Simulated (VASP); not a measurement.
A convergence study with VASP on ZrN (rock salt): a few settings are varied, all else stays as given below, so the limit is that of these other settings. The cell's lengths are 1 % over those of the tabulated start and one atom is moved, so it is off equilibrium.

```
ZrN
1.0
    0.00000     2.31290     2.31290
    2.31290     0.00000     2.31290
    2.31290     2.31290     0.00000
Zr N
1 1
Direct
  0.00000   0.00000   0.00000
  0.48690   0.51310   0.51310
```

The numbers are results of PBE GGA, VASP's PBE PAW potentials (set 64) (plane waves; VASP 6.6.1), not measurements. The last row used: ADDGRID = .TRUE., 600 eV cut-off, 15×15×15 Γ-centred mesh, first-order Methfessel-Paxton smearing of 0.10 eV, potentials Zr_sv N.

```tsv
setting	E (eV/atom)	pressure (GPa)	plane waves
ADDGRID = unset, ENCUT = 300, PREC = Low	-10.1729	-21.75	303
ADDGRID = unset, ENCUT = 300, PREC = Normal	-10.1727	-21.75	303
ADDGRID = .TRUE., ENCUT = 300, PREC = Normal	-10.1727	-21.74	303
ADDGRID = .TRUE., ENCUT = 300, PREC = Accurate	-10.1723	-21.59	303
ADDGRID = unset, ENCUT = 400, PREC = Low	-10.1770	-7.01	463
ADDGRID = unset, ENCUT = 400, PREC = Normal	-10.1768	-7.01	463
ADDGRID = .TRUE., ENCUT = 400, PREC = Normal	-10.1768	-7.00	463
ADDGRID = .TRUE., ENCUT = 400, PREC = Accurate	-10.1755	-7.06	463
ADDGRID = unset, ENCUT = 500, PREC = Low	-10.1739	-4.24	639
ADDGRID = unset, ENCUT = 500, PREC = Normal	-10.1737	-4.24	639
ADDGRID = .TRUE., ENCUT = 500, PREC = Normal	-10.1737	-4.23	639
ADDGRID = .TRUE., ENCUT = 500, PREC = Accurate	-10.1736	-4.25	639
ADDGRID = unset, ENCUT = 600, PREC = Low	-10.1746	-4.33	869
ADDGRID = unset, ENCUT = 600, PREC = Normal	-10.1744	-4.32	869
ADDGRID = .TRUE., ENCUT = 600, PREC = Normal	-10.1744	-4.32	869
ADDGRID = .TRUE., ENCUT = 600, PREC = Accurate	-10.1744	-4.32	869
```

Left out are rungs that failed or repeat a setting and relaxations that didn't move; long series are thinned to 24 rows.

The compound is ZrN in the rock salt structure. The cell was not relaxed at this level, it is distorted from the ideal structure. The electron count is odd and the run is not spin-polarised, which forces a metal.
